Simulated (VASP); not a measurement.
Consider the following.

```yaml
crystal:
  lattice:
    - [0.00000, 2.03452, 2.03452]
    - [2.03452, 0.00000, 2.03452]
    - [2.03452, 2.03452, 0.00000]
  atoms:
    - { symbol: Al, position: [0.50000, 0.50000, 0.50000] }
    - { symbol: N, position: [0.00000, 0.00000, 0.00000] }
```

Level of theory: PBE GGA, VASP's PBE PAW potentials (set 64) (plane waves; VASP). Settings: 500 eV cut-off, Gaussian smearing of 0.050 eV, potentials Al N.

Question: Give the energies of bands 2 to 6 at the high-symmetry points, in eV from the valence-band maximum.

Answer: 
```csv
band,Γ,X,U,L,W
2,0.00,-7.25,-6.41,-8.18,-5.60
3,0.00,-2.75,-5.37,-1.04,-5.60
4,0.00,-2.75,-2.25,-1.04,-3.86
5,5.41,4.42,5.74,6.01,7.90
6,12.11,5.33,9.14,10.85,10.62
```

The gap is indirect, 4.42 eV, from the valence maximum at Γ to the conduction minimum at X.

The structure comes from a computed database's AlN entry (Fm-3m); how it stands against other phases isn't given here. The cell was not relaxed at this level.
